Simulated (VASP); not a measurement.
Here is the system:

```
CELL_PARAMETERS angstrom
      4.18453     0.00000     0.00000
      0.00000     4.18453     0.00000
      0.00000     0.00000     7.30359
ATOMIC_POSITIONS crystal
  Sr 0.00000 0.50000 0.81394
  Sr 0.50000 0.00000 0.18606
  Br 0.50000 0.00000 0.64639
  Br 0.00000 0.50000 0.35361
  F  0.50000 0.50000 0.00000
  F  0.00000 0.00000 0.00000
```

Calculation: PBEsol GGA, VASP's PBE PAW potentials (set 64) (plane waves; VASP). Numerical set-up: 520 eV cut-off, 5×5×3 Γ-centred mesh, Gaussian smearing of 0.010 eV, potentials Sr_sv Br F.

Problem. Give the electronic dielectric tensor ε∞ (DFPT, local fields included).

Solution. 
```
3.38  0.00  0.00
0.00  3.38  0.00
0.00  0.00  3.23
```

Problem. Give the Born effective charges.

Solution. 
```
atom   Z*xx   Z*yy   Z*zz   mean
----  -----  -----  -----  -----
Sr1    2.58   2.58   2.63   2.60
Sr2    2.58   2.58   2.63   2.60
Br3   -1.25  -1.25  -1.00  -1.16
Br4   -1.25  -1.25  -1.00  -1.16
F5    -1.34  -1.34  -1.63  -1.43
F6    -1.34  -1.34  -1.63  -1.43
```

Problem. And the static tensor with the ions free?

Solution. 
```
8.65  0.00  0.00
0.00  8.65  0.00
0.00  0.00  9.88
```

Problem. Which frequencies do the optical Γ-point modes have (no LO-TO splitting)?

Solution. 91 (×2), 99, 103 (×2), 109, 127 (×2), 160, 218 (×2), 231, 275 (×2), 289 cm⁻¹.

The structure comes from a computed database's SrBrF entry (P4/nmm); how it stands against other phases isn't given here. It was relaxed first.
